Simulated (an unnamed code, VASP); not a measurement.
# AlN: VASP beside the unnamed code, part 2 of 2

Aim: how closely do two programs agree when they are given the same cell, functional and k mesh?

VASP 6.6.1 and the unnamed code.

So far: Starting point; VASP: band structure, PBE; the unnamed code: band structure, PBE.

## (4) Comparison

Known differences besides the PAW data sets themselves: the cutoff is 420 eV in the unnamed code and 450 eV in VASP; VASP leaves aspherical gradient terms in its spheres out (LASPH is not set), the unnamed code keeps them. Total energies have different zeros and are not compared.

The two programs side by side:

```csv
quantity,unnamed code,VASP,difference
gap over the path points (eV),3.135,3.134,+0.001
```

Levels at points of the path, from each program's valence-band top (eV; 3 filled, then empty):

```csv
k (reciprocal lattice),unnamed code,VASP
0.000 0.000 0.000,-2.67 -0.43 -0.43 3.13 6.35 6.79,-2.68 -0.42 -0.42 3.13 6.34 6.79
0.136 0.000 0.000,-2.37 -1.37 -0.57 3.68 6.54 7.35,-2.38 -1.36 -0.56 3.68 6.54 7.36
0.318 0.000 0.000,-3.76 -1.24 -0.96 5.57 6.72 8.86,-3.77 -1.25 -0.95 5.57 6.72 8.86
0.500 0.000 0.000,-5.02 -1.16 -0.35 6.00 7.41 9.03,-5.04 -1.15 -0.35 5.99 7.41 9.03
0.470 0.061 0.000,-4.98 -1.32 -0.33 6.05 7.56 9.08,-4.99 -1.31 -0.33 6.04 7.56 9.08
0.409 0.182 0.000,-4.62 -2.32 -0.17 6.46 8.46 9.48,-4.64 -2.33 -0.18 6.45 8.47 9.48
0.348 0.303 0.000,-3.97 -3.46 -0.01 7.02 8.96 9.27,-3.98 -3.48 -0.01 7.01 8.96 9.29
0.333 0.333 0.000,-3.85 -3.61 0.00 7.06 8.88 9.33,-3.86 -3.63 0.00 7.05 8.88 9.34
0.303 0.303 0.000,-4.09 -3.26 -0.05 6.95 9.00 9.16,-4.10 -3.28 -0.05 6.93 9.01 9.16
0.182 0.182 0.000,-3.43 -1.46 -1.26 5.60 6.86 9.26,-3.43 -1.46 -1.26 5.60 6.85 9.27
```

Among the levels compared (up to four filled and three empty ones at each point), filled levels agree within 22 meV and empty ones within 15 meV.

## (5) VASP: single point, PBE

With cell and atoms fixed, the geometry can't cause a difference; cores, projectors, grids and the points listed under the comparison can. The cell compared in this pair holds 70.11 Å³, against 59.04 Å³ for the pair before.

INCAR reads:

```
SYSTEM = AlN
PREC = Accurate
ENCUT = 450
EDIFF = 1E-08
NELM = 100
ISMEAR = 0
SIGMA = 0.01
LREAL = .FALSE.
ALGO = Normal
GGA = PE
NBANDS = 10
LORBIT = 11
LWAVE = .TRUE.
LCHARG = .FALSE.
KPAR = 8
```

POSCAR reads:

```
AlN
1.0
    2.9192576153      0.0000000000      0.0000000000
   -1.4596288076      2.5281512550      0.0000000000
    0.0000000000      0.0000000000      9.5000000000
Al N
1 1
Direct
    0.3333333333      0.6666666667      0.5000262738
    0.6666666667      0.3333333333      0.4999737262
```

KPOINTS reads:

```
Automatic mesh
0
Gamma
9 9 1
0 0 0
```

Potentials, in the order of the species: Al_GW and N_GW (PBE family, release 64).

Run with:

```sh
> mpirun -np 8 vasp_std
```

Numbers of over 12 decimals in the logs are rounded to 6 here.

The log of the run:

```text
[banner, memory and clock lines left out]
running    8 mpi-ranks, on    1 nodes
[...]
[... a notice as in an earlier step ...]

 LDA part: xc-table for (Slater+PW92), standard interpolation
 POSCAR, INCAR and KPOINTS ok, starting setup
[...]
entering main loop
       N       E                     dE             d eps       ncg     rms          rms(c)
DAV:   1     0.455988549788E+02    0.45599E+02   -0.32206E+03   240   0.549E+02
DAV:   2    -0.134395712351E+02   -0.59038E+02   -0.56643E+02   330   0.148E+02
DAV:   3    -0.181764814248E+02   -0.47369E+01   -0.47284E+01   282   0.508E+01
DAV:   4    -0.182242196369E+02   -0.47738E-01   -0.47732E-01   374   0.635E+00
[...]
DAV:  16    -0.133055013680E+02   -0.21830E-06   -0.59935E-08   312   0.227E-03    0.274E-04
DAV:  17    -0.133055014068E+02   -0.38780E-07   -0.13797E-08   280   0.709E-04    0.558E-05
DAV:  18    -0.133055014156E+02   -0.87960E-08   -0.64322E-10   302   0.159E-04
   1 F= -.13305501E+02 E0= -.13305501E+02  d E =-.195989E-14
 writing wavefunctions
```

OUTCAR, selected parts (step 5):

```text
  Total        8.8594982      8.8594982     -0.2643439      0.0000000      0.0000000      0.0000000
  in kB      202.4513255    202.4513255     -6.0406096      0.0000000      0.0000000      0.0000000
  external PRESSURE =     132.9540138 kB  Pullay stress =       0.0000000 kB

 POSITION                                       TOTAL-FORCE (eV/Angst)
 -----------------------------------------------------------------------------------
     -0.00000      1.68543      4.75025        -0.000000      0.000000     -0.001292
      1.45963      0.84272      4.74975         0.000000     -0.000000      0.001292
 -----------------------------------------------------------------------------------
    total drift:                                0.000002     -0.000001      0.000005

  FREE ENERGIE OF THE ION-ELECTRON SYSTEM (eV)
  ---------------------------------------------------
  free  energy   TOTEN  =       -13.3055014156 eV

  energy  without entropy=      -13.3055014156  energy(sigma->0) =      -13.30550142

[... 1 part as in an earlier step ...]

[... 2 further parts left out ...]
[key lines of the parts left out:]
E-fermi :  -2.3735
```

## (6) the unnamed code: single point, PBE

The same cell, functional, mesh and smearing now go to the unnamed code, which takes its cutoff from its data sets.

input.yaml reads:

```yaml
crystal:
  lattice:
    - [2.9192576153, 0.0, 0.0]
    - [-1.4596288076, 2.528151255, 0.0]
    - [0.0, 0.0, 9.5]
  atoms:
    - { symbol: Al, position: [0.3333333333, 0.6666666667, 0.5000262738] }
    - { symbol: "N", position: [0.6666666667, 0.3333333333, 0.4999737262] }
hamiltonian:
  xc: pbe
  pseudopotentials: { kind: paw }
kpoints:
  mp_grid: { grid: [9, 9, 1] }
scf:
  occupations: { method: gaussian, width: 0.01 }
  n_extra_bands: 4
output:
  forces: true
  eigenvalues: true
  write_density: true
  write_potential: true
  elf: true
  volumetric_format: npy
```

Run with:

```sh
> dft run input.yaml --threads 2 --pin off --max-ram 4608MiB --backend cpu --events-out ev --progress --plain --runs-dir out
```

The log of the run:

```text
[...]
Crystal: 2 atoms, lattice volume = 70.113 Å³
Basis set: ecut = 420 eV, 1375 PW (Γ), exchange–correlation on 40×40×128 points (8 copies of the dense FFT grid, shifted against one another)
Bands: 8, of which v1, the nominal top of the filled ones, is band 4 counted from 1 (3 counted from 0)
Symmetry: 6 space group operations
[...]
k-points: 12 of 81 (time reversal used)
[...]
SCF converged after 6 iterations
Free energy (F): -922.645871 eV
[...]
Internal energy: -922.645871 eV  (E = F + TS)
E sigma→0 (E₀):  -922.645871 eV
Fermi energy:    -0.191002 eV
[...]
--- Forces (eV/Å), atoms counted from 1 ---
  atom   1  Al     0.00000000     0.00000000    -0.00129562
  atom   2  N      0.00000000    -0.00000000     0.00136182
  max |Σ_I F_I| component: 6.62e-5 eV/Å
--- Band table (eV; the first three rows and the last of 12) ---
[...]
```

Elapsed: 1.2 s, on 2 threads of Arm Neoverse N1, shared host; peak memory 0.27 GiB; 2.2 s of CPU time.

## (7) Side by side

Compared:

```csv
quantity,unnamed code,VASP,difference
gap on the k mesh (eV),3.264,3.265,-0.001
```

## (8) What came out

| Quantity | Value |
| --- | --- |
| difference in gap over the path points (band structure, PBE) | 0.0011 eV |
| difference in gap on the k mesh (single point, PBE) | -8.4e-4 eV |

What this shows: The difference in gap over the path points is 0.0011 eV (band structure, PBE), within the 0.08 eV picked in this series as the mark of a large difference. Differences of this kind measure data sets and numerical settings, not the functional's error against experiment.

[Lines on the potential files, build, host, timing and source positions are cut from VASP's logs without a mark.]

[Logs are printed without paths, hosts, clocks, repeated set-up lines and the standing remarks that a program may print on its own settings, such as how far it seeks lower states.]

[Hosts, paths, dates, database ids (printed as entryN), source tags and the programs' standing remarks are cut or masked in the printed files.]
